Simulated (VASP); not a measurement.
Level of theory: optB88-vdW, VASP's PBE PAW potentials (set 64) (plane waves; VASP).

Input for VASP

File POSCAR:
```
CdSe
1.0
  2.1622727506  -3.7451660235   0.0000000000
  2.1622727506   3.7451660235   0.0000000000
  0.0000000000   0.0000000000   7.0344088285
Cd Se
2 2
Cartesian
  2.1622727506  -1.2483911713   3.5180487086
  2.1622727506   1.2483911713   0.0008442944
  2.1622727506  -1.2483911713   6.1612978394
  2.1622727506   1.2483911713   2.6440934251
```

### KPOINTS
```
Automatic mesh
0
Gamma
5 5 3
0 0 0
```

### INCAR
```
AGGAC=0.0
ALGO=Normal
EDIFF=1E-6
EDIFFG=-0.02
ENCUT=520
GGA=BO
IBRION=2
ISIF=3
ISMEAR=0
LASPH=T
LCHARG=F
LMAXMIX=4
LREAL=F
LUSE_VDW=T
LWAVE=F
NELM=100
NSW=60
PARAM1=0.1833333333
PARAM2=0.22
PREC=Accurate
SIGMA=0.05
SYSTEM=CdSe
```

POTCAR, in this order: Cd Se (PBE.64 set). Program: vasp_std.

The resulting files:

OUTCAR:
```
 ion  position               nearest neighbor table
   1  0.667  0.333  0.500-   3 2.64   4 2.65   4 2.65   4 2.65
   2  0.333  0.667  0.000-   4 2.64   3 2.65   3 2.65   3 2.65
   3  0.667  0.333  0.876-   1 2.64   2 2.65   2 2.65   2 2.65
   4  0.333  0.667  0.376-   2 2.64   1 2.65   1 2.65   1 2.65
  LATTYP: Found a hexagonal cell.
 ALAT       =     4.3245452930
 C/A-ratio  =     1.6266239227
 Subroutine PRICEL returns:
 Original cell was already a primitive cell.
 Subroutine GETGRP returns: Found 12 space group operations
The static configuration has the point symmetry C_3v.
 The point group associated with its full space group is C_6v.
The dynamic configuration has the point symmetry C_3v.
 Subroutine INISYM returns: Found 12 space group operations
 Subroutine IBZKPT returns following result:
 Found     10 irreducible k-points:

 Following reciprocal coordinates:
            Coordinates               Weight
  0.000000  0.000000  0.000000      1.000000
  0.200000  0.000000  0.000000      6.000000
  0.400000 -0.000000  0.000000      6.000000
  0.200000  0.200000  0.000000      6.000000
  0.400000  0.200000  0.000000      6.000000
  0.000000  0.000000  0.333333      2.000000
  0.200000  0.000000  0.333333     12.000000
  0.400000 -0.000000  0.333333     12.000000
  0.200000  0.200000  0.333333     12.000000
  0.400000  0.200000  0.333333     12.000000
   k-points           NKPTS =     10   k-points in BZ     NKDIM =     10   number of bands    NBANDS=     22
   number of dos      NEDOS =    301   number of ions     NIONS =      4
   total plane-waves  NPLWV =  55296
   dimension x,y,z NGX =    32 NGY =   32 NGZ =   54
   dimension x,y,z NGXF=    64 NGYF=   64 NGZF=  108
   ions per type =               2   2
   PREC   = accura    normal or accurate (medium, high low for compatibility)
   ISTART =      0    job   : 0-new  1-cont  2-samecut
   ICHARG =      2    charge: 1-file 2-atom 10-const
   ISPIN  =      1    spin polarized calculation?
   LNONCOLLINEAR =      F non collinear calculations
   LSORBIT =      F    spin-orbit coupling
   INIWAV =      1    electr: 0-lowe 1-rand  2-diag
   ENCUT  =  520.0 eV  38.22 Ry    6.18 a.u.   8.04  8.04 13.08*2*pi/ulx,y,z
   NELM   =    100;   NELMIN=  2; NELMDL= -5     # of ELM steps
   EDIFF  = 0.1E-05   stopping-criterion for ELM
   LREAL  =      F    real-space projection
   NLSPLINE    = F    spline interpolate recip. space projectors
   LMAXMIX     =    4 max onsite mixed and CHGCAR
   VOSKOWN=      0    Vosko Wilk Nusair interpolation
   EDIFFG = -.2E-01   stopping-criterion for IOM
   NSW    =     60    number of steps for IOM
   NBLOCK =      1;   KBLOCK =     60    inner block; outer block
   IBRION =      2    ionic relax: 0-MD 1-quasi-New 2-CG
   NFREE  =      1    steps in history (QN), initial steepest desc. (CG)
   ISIF   =      3    stress and relaxation
   ISYM   =      2    0-nonsym 1-usesym 2-fastsym
   TEIN   =    0.0    initial temperature
   TEBEG  =    0.0;   TEEND  =   0.0 temperature during run
   SMASS  =  -3.00    Nose mass-parameter (am)
   PSTRESS=    0.0 pullay stress
   NELECT =      36.0000    total number of electrons
   EFERMI =   0.00;   METHOD = LEGACY
   ISMEAR =     0;   SIGMA  =   0.05  broadening in eV -4-tet -1-fermi 0-gaus
   IALGO  =     38    algorithm
   LDIAG  =      T    sub-space diagonalisation (order eigenvalues)
   IMIX   =      4    mixing-type and parameters
     AMIX     =   0.40;   BMIX     =  1.00
     AMIX_MAG =   1.60;   BMIX_MAG =  1.00
     AMIN     =   0.10
   GGA     = BO    functional components
   VOSKOWN =     0    Vosko Wilk Nusair interpolation
   LHFCALC =     F    Hartree Fock is set to
   LHFONE  =     F    Hartree Fock one center treatment
   AEXX    =    0.0000 exact exchange contribution
...
```

### OSZICAR
```
       N       E                     dE             d eps       ncg     rms          rms(c)
DAV:   1     0.252694048317E+03    0.25269E+03   -0.17145E+04   440   0.147E+03
DAV:   2     0.114068608888E+02   -0.24129E+03   -0.23688E+03   500   0.349E+02
DAV:   3    -0.170027623756E+01   -0.13107E+02   -0.13031E+02   530   0.811E+01
DAV:   4    -0.181630124302E+01   -0.11603E+00   -0.11599E+00   464   0.749E+00
DAV:   5    -0.181734850650E+01   -0.10473E-02   -0.10472E-02   536   0.654E-01    0.871E+00
DAV:   6    -0.103173365718E+01    0.78561E+00   -0.18102E+00   518   0.128E+01    0.675E+00
DAV:   7    -0.100089415387E+01    0.30840E-01   -0.62510E-01   488   0.431E+00    0.262E+00
DAV:   8    -0.998143623803E+00    0.27505E-02   -0.65419E-02   476   0.278E+00    0.345E-01
DAV:   9    -0.997726070600E+00    0.41755E-03   -0.94987E-03   482   0.123E+00    0.105E-01
DAV:  10    -0.997760529584E+00   -0.34459E-04   -0.81481E-04   470   0.354E-01    0.685E-02
DAV:  11    -0.997816936128E+00   -0.56407E-04   -0.17675E-04   464   0.994E-02    0.209E-02
DAV:  12    -0.997795144366E+00    0.21792E-04   -0.11351E-04   522   0.103E-01    0.647E-03
DAV:  13    -0.997795568344E+00   -0.42398E-06   -0.10163E-05   482   0.234E-02    0.535E-03
DAV:  14    -0.997795454608E+00    0.11374E-06   -0.69526E-07   292   0.518E-03
   1 F= -.99779545E+00 E0= -.99779545E+00  d E =-.997795E+00
       N       E                     dE             d eps       ncg     rms          rms(c)
DAV:   1    -0.185742284503E+01   -0.85963E+00   -0.19106E+01   458   0.478E+01    0.765E+00
DAV:   2    -0.112243459404E+01    0.73499E+00   -0.19254E+00   446   0.176E+01    0.258E+00
DAV:   3    -0.104081675189E+01    0.81618E-01   -0.20243E-01   476   0.394E+00    0.234E+00
DAV:   4    -0.102370034552E+01    0.17116E-01   -0.21301E-02   452   0.896E-01    0.532E-01
DAV:   5    -0.102211475000E+01    0.15856E-02   -0.47488E-03   518   0.705E-01    0.744E-02
DAV:   6    -0.102215777828E+01   -0.43028E-04   -0.49341E-04   440   0.191E-01    0.383E-02
DAV:   7    -0.102216642271E+01   -0.86444E-05   -0.14582E-05   452   0.275E-02    0.541E-03
DAV:   8    -0.102216614704E+01    0.27567E-06   -0.19700E-06   328   0.184E-02
   2 F= -.10221661E+01 E0= -.10221661E+01  d E =-.243707E-01
       N       E                     dE             d eps       ncg     rms          rms(c)
DAV:   1    -0.107417373584E+01   -0.52007E-01   -0.10933E+00   458   0.110E+01    0.160E+00
DAV:   2    -0.102971531500E+01    0.44458E-01   -0.12618E-01   446   0.441E+00    0.514E-01
DAV:   3    -0.102532070220E+01    0.43946E-02   -0.13698E-02   464   0.968E-01    0.459E-01
DAV:   4    -0.102474363148E+01    0.57707E-03   -0.92776E-04   446   0.227E-01    0.682E-02
DAV:   5    -0.102466910236E+01    0.74529E-04   -0.38172E-04   518   0.225E-01    0.315E-02
DAV:   6    -0.102467355553E+01   -0.44532E-05   -0.36882E-05   440   0.557E-02    0.108E-02
DAV:   7    -0.102467305182E+01    0.50372E-06   -0.41330E-07   232   0.505E-03
   3 F= -.10246731E+01 E0= -.10246731E+01  d E =-.268776E-01
```

**OUTCAR**
```
------------------------ aborting loop because EDIFF is reached ----------------------------------------
  FORCE on cell =-STRESS in cart. coord.  units (eV):
  Direction    XX          YY          ZZ          XY          YZ          ZX
  --------------------------------------------------------------------------------------
  Total       -0.0301422     -0.0301422      0.0364329      0.0000000      0.0000000      0.0000000
  in kB       -0.4078757     -0.4078756      0.4930002      0.0000000      0.0000000      0.0000000
  external PRESSURE =      -0.1075837 kB  Pullay stress =       0.0000000 kB
  volume of cell :      118.40
      direct lattice vectors                 reciprocal lattice vectors
     2.188609502 -3.790782607  0.000000000     0.228455556 -0.131898885 -0.000000000
     2.188609502  3.790782607  0.000000000     0.228455556  0.131898885 -0.000000000
     0.000000000  0.000000000  7.135593140     0.000000000  0.000000000  0.140142519
  FREE ENERGIE OF THE ION-ELECTRON SYSTEM (eV)
  ---------------------------------------------------
  free  energy   TOTEN  =        -1.0246730518 eV

  energy  without entropy=       -1.0246730517  energy(sigma->0) =       -1.02467305

 reached required accuracy - stopping structural energy minimisation
```
(Selected blocks of OUTCAR.)

CONTCAR:
```
CdSe
   1.00000000000000
     2.1886095023632781   -3.7907826068774493    0.0000000000000000
     2.1886095023632781    3.7907826068774493    0.0000000000000000
     0.0000000000000000    0.0000000000000000    7.1355931399907719
  Cd              Se
     2     2
Direct
     0.6666669999999968    0.3333330000000032    0.5000584384484708
     0.3333330000000032    0.6666669999999968    0.0000584384484707
     0.6666669999999968    0.3333330000000032    0.8759415615515340
     0.3333330000000032    0.6666669999999968    0.3759415615515341
```

Energy and stress use the plane-wave basis of the starting cell.

The compound is CdSe in the wurtzite structure. This run relaxes it. Symmetry was kept, so distortions that lower it aren't found.
